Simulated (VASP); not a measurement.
An input for the unnamed code (written as the equivalent of a VASP run, and not itself run):

Unnamed-code input:
```yaml
crystal:
  lattice:
    - [0.0000000, 3.3787935, 3.5195766]
    - [3.5195766, 0.0000000, 3.5195766]
    - [3.5195766, 3.3787935, 0.0000000]
  atoms:
    - { symbol: Sr, position: [0.0000000, 0.0000000, 0.0000000] }
    - { symbol: Cl, position: [0.2500000, 0.2500000, 0.2500000] }
    - { symbol: Cl, position: [0.7500000, 0.7500000, 0.7500000] }
kpoints:
  mp_grid: { grid: [6, 6, 6] }
hamiltonian:
  xc: pbe
  pseudopotentials: { kind: paw }
scf:
  occupations: { method: gaussian, width: 0.05 }
  max_iter: 100
output: { forces: true, stress: true, eigenvalues: true }
```

Problem. Write the VASP files for the same calculation (PBE).

Solution. Several could match; the one computed here: 
INCAR:
```
# general
SYSTEM   =  SrCl2
PREC     =  Accurate
ENCUT    =  480
LREAL    =  F
LASPH    =  T

# electronic loop
EDIFF    =  1E-7
NELM     =  100
ALGO     =  Normal
LMAXMIX  =  4

# smearing
ISMEAR   =  0
SIGMA    =  0.05

# functional
GGA      =  PE

# ions
ISIF     =  2

# output
LWAVE    =  F
LCHARG   =  F
```

**POSCAR**
```
SrCl2
1.0
  0.0000000000   3.3787935102   3.5195765731
  3.5195765731   0.0000000000   3.5195765731
  3.5195765731   3.3787935102   0.0000000000
Sr Cl
1 2
direct
  0.0000000000   0.0000000000   0.0000000000
  0.2500000000   0.2500000000   0.2500000000
  0.7500000000   0.7500000000   0.7500000000
```

KPOINTS:
```
Automatic mesh
0
Gamma
  6 6 6
```

POTCAR, in this order: Sr_sv Cl (PBE.64 set). Program: vasp_std.

The two are equivalent in intent, not identical: each code has its own PAW files, so the cut-off isn't converted (ENCUT is set for VASP's; basis.ecutwfc is left out, and the unnamed code then takes the one that its files recommend); the unnamed code stops its SCF on the density residual and VASP on the energy change (EDIFF).

The compound is SrCl2 in the fluorite structure. This cell was strained or had an atom moved on purpose.
